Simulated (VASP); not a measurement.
A VASP calculation is set up with these files.

### KPOINTS
```
Automatic mesh
0
Gamma
  6 6 4
```

INCAR:
```
SYSTEM=Te
PREC=Accurate; ENCUT=480; LREAL=F
LASPH=T
EDIFF=1E-7; NELM=100; ALGO=Normal
LMAXMIX=4
ISMEAR=0; SIGMA=0.05
GGA=PE
ISIF=2
LWAVE=F; LCHARG=F
```

**POSCAR**
```
Te
1.0
  2.2664896697  -3.9256749470   0.0000000000
  2.2664896697   3.9256749470   0.0000000000
  0.0000000000   0.0000000000   5.9454442499
Te
3
direct
  0.0000000000   0.2671591244   0.6834866010
  0.7328408756   0.7328408756   0.0000000000
  0.2671591244   0.0000000000   0.3333330000
```

POTCAR, in this order: Te (PBE.64 set). Program: vasp_std.

Q: Translate this PBE calculation to the unnamed code.

A: One equivalent input (not run):
Unnamed-code input:
```yaml
crystal:
  lattice:
    - [2.2664897, -3.9256749, 0.0000000]
    - [2.2664897, 3.9256749, 0.0000000]
    - [0.0000000, 0.0000000, 5.9454442]
  atoms:
    - { symbol: Te, position: [0.0000000, 0.2671591, 0.6834866] }
    - { symbol: Te, position: [0.7328409, 0.7328409, 0.0000000] }
    - { symbol: Te, position: [0.2671591, 0.0000000, 0.3333330] }
kpoints:
  mp_grid: { grid: [6, 6, 4] }
hamiltonian:
  xc: pbe
  pseudopotentials: { kind: paw }
scf:
  occupations: { method: gaussian, width: 0.05 }
  max_iter: 100
output: { forces: true, stress: true, eigenvalues: true }
```
The two are equivalent in intent, not identical: each code has its own PAW files, so the cut-off isn't converted (ENCUT is set for VASP's; basis.ecutwfc is left out, and the unnamed code then takes the one that its files recommend); the unnamed code stops its SCF on the density residual and VASP on the energy change (EDIFF).

The compound is Te in the trig structure. This cell was strained or had an atom moved on purpose.
